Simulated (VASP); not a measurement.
# ThBr4 (I4_1/amd) in VASP: a series of runs

The runs below take ThBr4 through single point, with PBEsol.

Everything below comes from runs of VASP 6.6.1. Logs are shortened: lines on timing, memory, paths and dates and some standing lists are left out, and cuts for length are marked.

## Step 1: The cell of the first run

It takes space group I4_1/amd (No. 141, tetragonal). Conventional cell: a = 9.183 Å, b = 9.183 Å, c = 8.275 Å, α = 90.00°, β = 90.00°, γ = 90.00°. Within 3.9 Å of Th (site symmetry -4m2) lie 8 Br at 2.93 to 3.19 Å. Within 4.0 Å of Br (site symmetry m) lie 2 Th at 2.93 to 3.19 Å and 8 Br at 3.44 to 3.93 Å.

## Step 2: Single point, PBEsol

INCAR

```
PREC     = Accurate       # precision mode
ENCUT    = 520            # plane-wave cutoff, eV
EDIFF    = 1E-6           # SCF threshold, eV
ISMEAR   = 0              # smearing method
SIGMA    = 0.05           # smearing width, eV
LREAL    = F              # projectors in reciprocal space
LASPH    = T              # aspherical terms in the spheres
NELM     = 100            # most SCF steps
ALGO     = Normal         # electronic algorithm
ISIF     = 2              # what is computed and relaxed
LWAVE    = F              # write WAVECAR
LCHARG   = F              # write CHGCAR
GGA      = PS             # functional
NBANDS   = 51             # bands
```

KPOINTS

```
Automatic mesh
0
Gamma
  4 4 4
```

POSCAR

```
ThBr4
1.0
   -4.5917310960      4.5917310960      4.1376463899
    4.5917310960     -4.5917310960      4.1376463899
    4.5917310960      4.5917310960     -4.1376463899
Th Br
2 8
Direct
    0.0000000000      0.0000000000      0.0000000000
    0.7500000000      0.2500000000      0.5000000000
    0.2386000000      0.9261000000      0.3125000000
    0.6136000000      0.9261000000      0.6875000000
    0.6761000000      0.8636000000      0.1875000000
    0.6761000000      0.4886000000      0.8125000000
    0.1364000000      0.3239000000      0.8125000000
    0.5114000000      0.3239000000      0.1875000000
    0.0739000000      0.3864000000      0.3125000000
    0.0739000000      0.7614000000      0.6875000000
```

Potentials or basis: VASP PAW PBE potentials, release 64 (Th, Br).

Launch:

```bash
cat potpaw_PBE.64/Th/POTCAR potpaw_PBE.64/Br/POTCAR > POTCAR
mpirun -np 1 vasp_std > vasp.out
```

OUTCAR:

```text
PREC = Accurate
   ENCUT = 520
   EDIFF = 1E-6
   ISMEAR = 0
   LREAL = F
   LASPH = T
   NELM = 100
   ISIF = 2
   GGA = PS

 ion  position               nearest neighbor table
   1  0.000  0.000  0.000-   3 2.93   4 2.93   9 2.93  10 2.93   5 3.19   7 3.19   8 3.19   6 3.19

   2  0.750  0.250  0.500-   5 2.93   6 2.93   7 2.93   8 2.93   4 3.19   9 3.19  10 3.19   3 3.19

   3  0.239  0.926  0.312-   1 2.93   2 3.19
   4  0.614  0.926  0.688-   1 2.93   2 3.19
   5  0.676  0.864  0.188-   2 2.93   1 3.19
   6  0.676  0.489  0.812-   2 2.93   1 3.19
   7  0.136  0.324  0.812-   2 2.93   1 3.19
   8  0.511  0.324  0.188-   2 2.93   1 3.19
   9  0.074  0.386  0.312-   1 2.93   2 3.19
  10  0.074  0.761  0.688-   1 2.93   2 3.19

  LATTYP: Found a body centered tetragonal cell.
 ALAT       =     9.1834621920
 C/A-ratio  =     0.9011081667

  Lattice vectors:

 A1 = (  -4.5917310960,   4.5917310960,   4.1376463899)
 A2 = (   4.5917310960,  -4.5917310960,   4.1376463899)
 A3 = (   4.5917310960,   4.5917310960,  -4.1376463899)

Analysis of symmetry for initial positions (statically):
=====================================================================
 Subroutine PRICEL returns:
 Original cell was already a primitive cell.

 Routine SETGRP: Setting up the symmetry group for a
 body centered tetragonal supercell.

 Subroutine GETGRP returns: Found 16 space group operations
 (whereof  8 operations were pure point group operations)
 out of a pool of 16 trial point group operations.

The static configuration has the point symmetry D_2d.
 The point group associated with its full space group is D_4h.

Analysis of symmetry for dynamics (positions and initial velocities):
=====================================================================
 Subroutine PRICEL returns:
 Original cell was already a primitive cell.

 Routine SETGRP: Setting up the symmetry group for a
 body centered tetragonal supercell.

 Subroutine GETGRP returns: Found 16 space group operations
 (whereof  8 operations were pure point group operations)
 out of a pool of 16 trial point group operations.

The dynamic configuration has the point symmetry D_2d.
 The point group associated with its full space group is D_4h.

 Subroutine INISYM returns: Found 16 space group operations
 (whereof  8 operations are pure point group operations),
 and found     1 'primitive' translations

----------------------------------------------------------------------------------------

                                     Primitive cell

  volume of cell :     348.9525

  direct lattice vectors                    reciprocal lattice vectors
    -4.591731096  4.591731096  4.137646390     0.000000000  0.108891394  0.120841646
     4.591731096 -4.591731096  4.137646390     0.108891394  0.000000000  0.120841646
     4.591731096  4.591731096 -4.137646390     0.108891394  0.108891394  0.000000000

  length of vectors
     7.699877049  7.699877049  7.699877049     0.162665421  0.162665421  0.153995686

  position of ions in fractional coordinates (direct lattice)
     0.000000000  0.000000000  0.000000000
     0.750000000  0.250000000  0.500000000
     0.238600000  0.926100000  0.312500000
     0.613600000  0.926100000  0.687500000
     0.676100000  0.863600000  0.187500000
     0.676100000  0.488600000  0.812500000
     0.136400000  0.323900000  0.812500000
     0.511400000  0.323900000  0.187500000
     0.073900000  0.386400000  0.312500000
     0.073900000  0.761400000  0.687500000

  ion indices of the primitive-cell ions
   primitive index   ion index
                 1           1
                 2           2
                 3           3
                 4           4
                 5           5
                 6           6
                 7           7
                 8           8
                 9           9
                10          10

----------------------------------------------------------------------------------------

 KPOINTS: Automatic mesh

Automatic generation of k-mesh.
 Grid dimensions read from file:
 generate k-points for:    4    4    4

 Generating k-lattice:

  Cartesian coordinates                     Fractional coordinates (reciprocal lattice)
     0.000000000  0.027222849  0.030210411     0.250000000  0.000000000  0.000000000
     0.027222849  0.000000000  0.030210411     0.000000000  0.250000000  0.000000000
     0.027222849  0.027222849  0.000000000     0.000000000  0.000000000  0.250000000

  Length of vectors
     0.040666355  0.040666355  0.038498922

  Shift w.r.t. Gamma in fractional coordinates (k-lattice)
     0.000000000  0.000000000  0.000000000

 Subroutine IBZKPT returns following result:
 ===========================================

 Found     13 irreducible k-points:

 Following reciprocal coordinates:
            Coordinates               Weight
  0.000000  0.000000  0.000000      1.000000
  0.250000  0.000000  0.000000      8.000000
  0.500000  0.000000  0.000000      4.000000
  0.250000  0.250000  0.000000      8.000000
  0.500000  0.250000  0.000000     16.000000
 -0.250000  0.250000  0.000000      4.000000
  0.500000  0.500000  0.000000      2.000000
  0.250000  0.250000  0.250000      2.000000
 -0.250000  0.250000  0.250000      4.000000
  0.500000  0.500000  0.250000      4.000000
 -0.250000  0.500000  0.250000      8.000000
 -0.250000 -0.250000  0.250000      2.000000
  0.500000  0.500000  0.500000      1.000000
   k-points           NKPTS =     13   k-points in BZ     NKDIM =     13   number of bands    NBANDS=     51
   number of dos      NEDOS =    301   number of ions     NIONS =     10
   total plane-waves  NPLWV = 216000
   dimension x,y,z NGX =    60 NGY =   60 NGZ =   60
   dimension x,y,z NGXF=   120 NGYF=  120 NGZF=  120
   ions per type =               2   8
   NGX,Y,Z   is equivalent  to a cutoff of  12.95, 12.95, 12.95 a.u.
   NGXF,Y,Z  is equivalent  to a cutoff of  25.91, 25.91, 25.91 a.u.
 SYSTEM =  unknown system
   PREC   = accura    normal or accurate (medium, high low for compatibility)
   ISTART =      0    job   : 0-new  1-cont  2-samecut
   ICHARG =      2    charge: 1-file 2-atom 10-const
   ISPIN  =      1    spin polarized calculation?
   LNONCOLLINEAR =      F non collinear calculations
   LSORBIT =      F    spin-orbit coupling
   LASPH  =      T    aspherical Exc in radial PAW
   ENCUT  =  520.0 eV  38.22 Ry    6.18 a.u.  14.32 14.32 14.32*2*pi/ulx,y,z
   NELM   =    100;   NELMIN=  2; NELMDL= -5     # of ELM steps
   EDIFF  = 0.1E-05   stopping-criterion for ELM
   LREAL  =      F    real-space projection
   EDIFFG = 0.1E-04   stopping-criterion for IOM
   NSW    =      0    number of steps for IOM
   IBRION =     -1    ionic relax: 0-MD 1-quasi-New 2-CG
   NFREE  =      0    steps in history (QN), initial steepest desc. (CG)
   ISIF   =      2    stress and relaxation
   ISYM   =      2    0-nonsym 1-usesym 2-fastsym
   POTIM  = 0.5000    time-step for ionic-motion
   TEBEG  =    0.0;   TEEND  =   0.0 temperature during run
   PSTRESS=    0.0 pullay stress
   NELECT =      80.0000    total number of electrons
   NUPDOWN=      -1.0000    fix difference up-down
   EMIN   =  10.00;   EMAX   =-10.00  energy-range for DOS
   EFERMI =   0.00;   METHOD = LEGACY
   ISMEAR =     0;   SIGMA  =   0.05  broadening in eV -4-tet -1-fermi 0-gaus
   EFERMI_NEDOS =   21; number of points for ismear=-14 and -15
   IALGO  =     38    algorithm
   IMIX   =      4    mixing-type and parameters
     AMIX     =   0.40;   BMIX     =  1.00
     AMIX_MAG =   1.60;   BMIX_MAG =  1.00
  volume/ion in A,a.u.               =      34.90       235.48
  Fermi-wavevector in a.u.,A,eV,Ry     =   1.001958  1.893426 13.659152  1.003919
  Thomas-Fermi vector in A             =   2.134414
   LORBIT       =      0    0 simple, 1 ext, 2 COOP (PROOUT), +10 PAW based schemes
   GGA     = PS    functional components
   LHFCALC =     F    Hartree Fock is set to
   AEXX    =    0.0000 exact exchange contribution
   IVDW    =     0    specifies the selected vdW correction
   LEPSILON=     F    determine dielectric tensor
   LRPA    =     F    only Hartree local field effects (RPA)
 non-spin polarized calculation
 Gauss-broadening in eV      SIGMA  =   0.05
  energy-cutoff  :      520.00
  volume of cell :      348.95
 maximum number of plane-waves:      9424
 NGX is ok and might be reduce to    60
   NGX = 29   NGY = 29   NGZ = 29

 number of electron      79.9999990 magnetization

 Free energy of the ion-electron system (eV)
  ---------------------------------------------------
  ext. energy  EPLUGINS =         0.00000000
  ---------------------------------------------------
  free energy    TOTEN  =       -47.81778719 eV

  energy without entropy =      -47.81778719  energy(sigma->0) =      -47.81778719

 E-fermi :   0.7833     XC(G=0):  -8.3885

 val. band max:        0.4595369471   @ k =   0.0000   0.0000   0.0000
 cond. band min:       3.2924117146   @ k =   0.0000   0.0000   0.0000
 fundamental gap:      2.8328747675
 Fermi energy:         0.7832564517

 k-point     1 :       0.0000    0.0000    0.0000
  band No.  band energies     occupation
      1     -38.6179      2.00000
      2     -38.6159      2.00000
      3     -16.7058      2.00000
      4     -16.7058      2.00000
      5     -16.5715      2.00000
      6     -16.5118      2.00000
[... 43 lines left out ...]
     50       3.6373      0.00000
     51       3.6510      0.00000

 k-point     2 :       0.2500    0.0000    0.0000
  band No.  band energies     occupation
      1     -38.6177      2.00000
      2     -38.6161      2.00000
      3     -16.7074      2.00000
      4     -16.6938      2.00000
      5     -16.5766      2.00000
      6     -16.5472      2.00000
[... 586 lines left out ...]
 k-point    13 :       0.5000    0.5000    0.5000
  band No.  band energies     occupation
      1     -38.6169      2.00000
      2     -38.6169      2.00000
      3     -16.7127      2.00000
      4     -16.7127      2.00000
      5     -16.5358      2.00000
      6     -16.5358      2.00000
[... 43 lines left out ...]
     50       3.5850      0.00000
     51       3.7736      0.00000

------------------------ aborting loop because EDIFF is reached ----------------------------------------

  FORCE on cell =-STRESS in cart. coord.  units (eV):
  Direction    XX          YY          ZZ          XY          YZ          ZX
  --------------------------------------------------------------------------------------
  -------------------------------------------------------------------------------------
  Total       -8.7871449     -8.7871449     -8.0004436      0.0000000      0.0000000      0.0000000
  in kB      -40.3452222    -40.3452222    -36.7331689      0.0000000      0.0000000      0.0000000
  external PRESSURE =     -39.1412044 kB  Pullay stress =       0.0000000 kB

 VOLUME and BASIS-vectors are now :
 -----------------------------------------------------------------------------
  energy-cutoff  :      520.00
  volume of cell :      348.95
      direct lattice vectors                 reciprocal lattice vectors
    -4.591731096  4.591731096  4.137646390     0.000000000  0.108891394  0.120841646
     4.591731096 -4.591731096  4.137646390     0.108891394  0.000000000  0.120841646
     4.591731096  4.591731096 -4.137646390     0.108891394  0.108891394  0.000000000

 POSITION                                       TOTAL-FORCE (eV/Angst)
 -----------------------------------------------------------------------------------
      0.00000      0.00000      0.00000         0.000000      0.000000     -0.000000
      0.00000      4.59173      2.06882         0.000000      0.000000     -0.000000
      4.59173     -1.72190      3.52610         0.000000     -0.215267      0.368395
      4.59173      1.72190      3.52610         0.000000      0.215267      0.368395
      1.72190      0.00000      5.59493         0.215267      0.000000      0.368395
      2.86983      4.59173      1.45728        -0.215267      0.000000      0.368395
      4.59173      2.86983     -1.45728        -0.000000     -0.215267     -0.368395
     -0.00000      1.72190      2.68037         0.000000      0.215267     -0.368395
      2.86983      0.00000      0.61154        -0.215267     -0.000000     -0.368395
      6.31363     -0.00000      0.61154         0.215267      0.000000     -0.368395
 -----------------------------------------------------------------------------------
    total drift:                               -0.000000     -0.000000      0.000000

  FREE ENERGIE OF THE ION-ELECTRON SYSTEM (eV)
  ---------------------------------------------------
  free  energy   TOTEN  =       -47.8177871890 eV

  energy  without entropy=      -47.8177871890  energy(sigma->0) =      -47.81778719
```

Run time: 7 min. Hardware: 1 thread of AMD EPYC 7R43 (Zen 3), shared host; peak memory 0.56 GiB.

What came out:

```
Free energy            : -47.8178 eV
Pressure               : -3.9 GPa
Largest force          : 0.427 eV/Å
Band gap on the k mesh : 2.83 eV
```

Forces in eV/Å, atoms in the order of the input:
```
Th   0.000  0.000  0.000
Th   0.000  0.000  0.000
Br   0.000 -0.215  0.368
Br   0.000  0.215  0.368
Br   0.215  0.000  0.368
Br  -0.215  0.000  0.368
Br   0.000 -0.215 -0.368
Br   0.000  0.215 -0.368
Br  -0.215  0.000 -0.368
Br   0.215  0.000 -0.368
```

Levels at points of the mesh, in eV from the valence-band top:
```tsv
k point	band 38	band 39	band 40	band 41	band 42	band 43
(0.00, 0.00, 0.00)	-0.41	-0.28	0.00	2.83	2.88	2.88
(0.50, 0.00, 0.00)	-0.56	-0.51	-0.38	2.87	2.89	2.91
(0.50, 0.50, 0.00)	-0.76	-0.33	-0.33	2.92	2.92	2.94
(0.50, 0.50, 0.50)	-0.79	-0.36	-0.36	2.88	2.88	2.90
```

Caveat: the cell stands under tension; the PAW data sets were made with another functional, which shifts forces and pressure a little; spin-orbit coupling is left out, which moves the levels of the heavy elements.

## Step 3: Single point, PBEsol

This run uses another cell than the first one, of 31.49 Å³/atom.

INCAR

```
SYSTEM = ThBr4
PREC = Accurate
ENCUT = 520
EDIFF = 1E-7
ISMEAR = 0
SIGMA = 0.05
LREAL = .FALSE.
LASPH = .TRUE.
NELM = 100
ALGO = Normal
ISIF = 2
LWAVE = .FALSE.
LCHARG = .FALSE.
GGA = PS
NBANDS = 51
```

KPOINTS

```
regular mesh
0
G
  4 4 4
  0 0 0
```

POSCAR

```
ThBr4
1.0
   -4.4495290503      4.4495290503      3.9757379887
    4.4495290503     -4.4495290503      3.9757379887
    4.4495290503      4.4495290503     -3.9757379887
Th Br
2 8
Direct
    0.0000000000      0.0000000000      0.0000000000
    0.7500000000      0.2500000000      0.5000000000
    0.2401678892      0.9253771347      0.3147907545
    0.6105863802      0.9253771347      0.6852092455
    0.6753771347      0.8605863802      0.1852092455
    0.6753771347      0.4901678892      0.8147907545
    0.1394136198      0.3246228653      0.8147907545
    0.5098321108      0.3246228653      0.1852092455
    0.0746228653      0.3894136198      0.3147907545
    0.0746228653      0.7598321108      0.6852092455
```

Potentials or basis: VASP PAW PBE potentials, release 64 (Th, Br).

Launch:

```bash
cat potpaw_PBE.64/Th/POTCAR potpaw_PBE.64/Br/POTCAR > POTCAR
mpirun -np 1 vasp_std > vasp.out
```

It took 5.1 min on 1 thread of AMD EPYC 7R43 (Zen 3), shared host; peak memory 0.48 GiB.

Results (log left out):

```
Free energy            : -48.2409 eV
Pressure               : 0.1 GPa
Largest force          : 0.014 eV/Å
Band gap on the k mesh : 2.95 eV (least direct gap 2.97 eV)
```

Forces in eV/Å, atoms in the order of the input:
```
Th   0.000  0.000  0.000
Th   0.000  0.000  0.000
Br   0.000  0.010 -0.010
Br   0.000 -0.010 -0.010
Br  -0.010  0.000 -0.010
Br   0.010  0.000 -0.010
Br   0.000  0.010  0.010
Br   0.000 -0.010  0.010
Br   0.010  0.000  0.010
Br  -0.010  0.000  0.010
```

Levels at points of the mesh, in eV from the valence-band top:
```
           k point  band 36  band 37  band 38  band 39  band 40  band 41  band 42  band 43  band 44  band 45
(0.00, 0.00, 0.00)    -0.86    -0.42    -0.41    -0.41     0.00     2.97     3.10     3.12     3.23     3.23
(0.50, 0.00, 0.00)    -0.73    -0.68    -0.67    -0.62    -0.53     3.06     3.07     3.10     3.13     3.23
(0.50, 0.50, 0.00)    -1.03    -0.99    -0.99    -0.41    -0.41     3.05     3.05     3.18     3.18     3.25
(0.50, 0.50, 0.50)    -1.22    -0.96    -0.96    -0.35    -0.35     3.08     3.08     3.13     3.13     3.26
```

Caveat: the PAW data sets were made with another functional, which shifts forces and pressure a little; spin-orbit coupling is left out, which moves the levels of the heavy elements.
